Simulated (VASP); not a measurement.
Input:

```
CELL_PARAMETERS angstrom
      0.00000     2.34605     2.34605
      2.34605     0.00000     2.34605
      2.34605     2.34605     0.00000
ATOMIC_POSITIONS crystal
  Na 0.00000 0.00000 0.00000
  F  0.49467 0.50533 0.49467
```

The numbers are results of PBE GGA, VASP's PBE PAW potentials (set 64) (plane waves; VASP), not measurements. Run with 600 eV cut-off, 10×10×10 Γ-centred mesh, Gaussian smearing of 0.050 eV, potentials Na_pv F.

Q: What does the run give for the energy per atom (σ→0), largest force, band gap (on the k-mesh) with the smallest direct gap where there is one?

A: 
| Property | Value |
|---|---|
| band gap (on the k-mesh) | 6.10 eV |
| smallest direct gap (on the k-mesh) | 6.10 eV |
| energy per atom (σ→0) | -4.285 eV/atom |
| largest force | 0.051 eV/Å |

Only differences to runs with the same potentials and settings are physical.

The compound is NaF in the rock salt structure. This cell was strained or had an atom moved on purpose.
